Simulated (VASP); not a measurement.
Here is the system:

```yaml
crystal:
  lattice:
    - [3.16682, 0.00000, 0.00000]
    - [0.00000, 4.47856, 0.00000]
    - [0.00000, 0.00000, 24.56286]
  atoms:
    - { symbol: Ta, position: [0.00000, 0.00000, 0.34597] }
    - { symbol: Ta, position: [0.50000, 0.50000, 0.39886] }
    - { symbol: Ta, position: [0.00000, 0.00000, 0.46657] }
    - { symbol: Ta, position: [0.50000, 0.50000, 0.53343] }
    - { symbol: Ta, position: [0.00000, 0.00000, 0.60114] }
    - { symbol: Ta, position: [0.50000, 0.50000, 0.65403] }
    - { symbol: C, position: [0.50000, 0.00000, 0.40256] }
    - { symbol: C, position: [0.00000, 0.50000, 0.33774] }
    - { symbol: C, position: [0.50000, 0.00000, 0.53209] }
    - { symbol: C, position: [0.00000, 0.50000, 0.46791] }
    - { symbol: C, position: [0.50000, 0.00000, 0.66226] }
    - { symbol: C, position: [0.00000, 0.50000, 0.59744] }
```

These are PBE GGA, VASP's PBE PAW potentials (set 64) (plane waves; VASP) values and carry that method's errors. Run with PREC = Normal, 450 eV cut-off, 9×6×1 Γ-centred mesh, first-order Methfessel-Paxton smearing of 0.10 eV, potentials Ta_pv C.

Unless said otherwise, spin-orbit coupling is left out, though it shifts the bands of the heavy elements here.

Question: Predict the energy per atom (σ→0), band gap (on the k-mesh) with the smallest direct gap where there is one.

Answer: 
| Property | Value |
|---|---|
| band gap (on the k-mesh) | none (metal, semimetal or under 0.01 eV) |
| energy per atom (σ→0) | -10635 meV/atom |

The cell is a thin slab with vacuum, built from TaC (rock salt): (110) face.
